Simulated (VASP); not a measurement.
Input:

```xyz
4
Lattice="4.4133 2.4733 2.4733 2.4733 4.4133 2.4733 2.4733 2.4733 4.4133" Properties=species:S:1:pos:R:3 pbc="T T T"
Fe     0.0000     0.0000     0.0000
Fe     4.6800     4.6800     4.6800
O      2.3400     2.3400     2.3400
O      7.0200     7.0200     7.0200
```
Starting moments (μB, in the order of the record's atoms Fe Fe O O): 3.2 -3.2 0.0 0.0.

Method: LDA (Ceperley-Alder, Perdew-Zunger), VASP's LDA PAW potentials (set 64) (plane waves; VASP 6.6.1). Run with 520 eV cut-off, 14×14×14 Γ-centred mesh, tetrahedra with Blöchl corrections, potentials Fe O.

Task: Predict the cell moment, energy per atom (σ→0), band gap (on the k-mesh) with the smallest direct gap where there is one.

Result: 
```json
{
 "band gap (on the k-mesh)": "none (metal, semimetal or under 0.01 eV)",
 "cell_moment": "0.00 μB",
 "energy per atom (σ→0)": "-8.320 eV/atom"
}
```

Task: Give the moment on each site (PAW-sphere projection).

Result: 
```
site  moment (μB)
----  -----------
Fe1          3.17
Fe2         -3.17
O3           0.00
O4           0.00
```

The absolute energy has meaning only against runs of the same code, potentials and settings.

The compound is FeO in the rock salt, AFM-II order structure. It was relaxed first, which changed the volume by -13 %.
